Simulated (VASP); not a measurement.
## A VASP 6.6.1 single-point calculation on AgF

INCAR

```
SIGMA = 0.02
BMIX = 0.0001
GGA = PE
ENCUT = 520
NBANDS = 16
NELECT = 17
AMIX = 0.2
NELM = 120
ISIF = 2
LASPH = .TRUE.
PREC = Accurate
LWAVE = .FALSE.
IBRION = -1
LREAL = .FALSE.
LCHARG = .FALSE.
ISMEAR = -1
NSW = 0
EDIFF = 1E-7
```

KPOINTS

```
KPOINTS created by Atomic Simulation Environment
0
Gamma
8 8 8
0 0 0
```

POSCAR

```
Ag F
 1.0000000000000000
     0.0000000000000000    2.7811487367000001    2.7811487367000001
     2.7811487367000001    0.0000000000000000    2.7811487367000001
     2.7811487367000001    2.7811487367000001    0.0000000000000000
 Ag  F
   1   1
Cartesian
  0.0000000000000000  0.0000000000000000  0.0000000000000000
  1.3905743683499998  1.3905743683499998  1.3905743683499998
```

The recommended PBE PAW datasets give the neutral cell 18 valence electrons.

Command

```
mpirun -np 1 vasp_std
```

Question: Predict the outcome of this run.

Answer: It converged. Results: pressure -34.0 GPa.

OSZICAR

```
N       E                     dE             d eps       ncg     rms          rms(c)
DAV:   1     0.896552482894E+02    0.89655E+02   -0.81837E+03   944   0.926E+02
DAV:   2    -0.420485629836E+01   -0.93860E+02   -0.85389E+02  1080   0.222E+02
DAV:   3    -0.715191978189E+01   -0.29471E+01   -0.29260E+01  1120   0.409E+01
DAV:   4    -0.716505880572E+01   -0.13139E-01   -0.13138E-01  1160   0.297E+00
DAV:   5    -0.716516841595E+01   -0.10961E-03   -0.10961E-03  1200   0.276E-01    0.748E+00
DAV:   6    -0.562656956238E+01    0.15386E+01   -0.26070E+00   944   0.166E+01    0.535E+00
DAV:   7    -0.558699438680E+01    0.39575E-01   -0.31164E-01  1176   0.505E+00    0.529E+00
DAV:   8    -0.569896222347E+01   -0.11197E+00   -0.63799E-01  1048   0.879E+00    0.282E+00
DAV:   9    -0.559189076501E+01    0.10707E+00   -0.14396E-01  1008   0.407E+00    0.155E+00
DAV:  10    -0.556235588332E+01    0.29535E-01   -0.11918E-01   984   0.312E+00    0.457E-01
DAV:  11    -0.556271477259E+01   -0.35889E-03   -0.48607E-03   992   0.726E-01    0.756E-02
DAV:  12    -0.556275588833E+01   -0.41116E-04   -0.45515E-04  1264   0.240E-01    0.720E-02
DAV:  13    -0.556272109703E+01    0.34791E-04   -0.18651E-04   944   0.154E-01    0.208E-02
DAV:  14    -0.556271918315E+01    0.19139E-05   -0.21507E-05  1088   0.405E-02    0.193E-03
DAV:  15    -0.556271923514E+01   -0.51984E-07   -0.21384E-07  1184   0.398E-03
   1 F= -.55627192E+01 E0= -.55583853E+01  d E =-.866789E-02
```

Standard output (part)

```
POSCAR found type information on POSCAR AgF
 POSCAR found :  2 types and       2 ions
 LDA part: xc-table for (Slater+PW92), standard interpolation
 POSCAR, INCAR and KPOINTS ok, starting setup
 WAVECAR not read
 entering main loop
 the old and the new charge density differ
    0.748E+00
```

The cell is charged and sits in a uniform background.

On sound settings PBE gives a gap of 0.39 eV on its mesh and a pressure of -2.0 GPa for the intended cell.

Time and hardware: the VASP run behind this (2 atoms in its input) took 20 s of wall time on one MPI rank of Intel Xeon Platinum 8488C. The host was shared, so the time is rough.
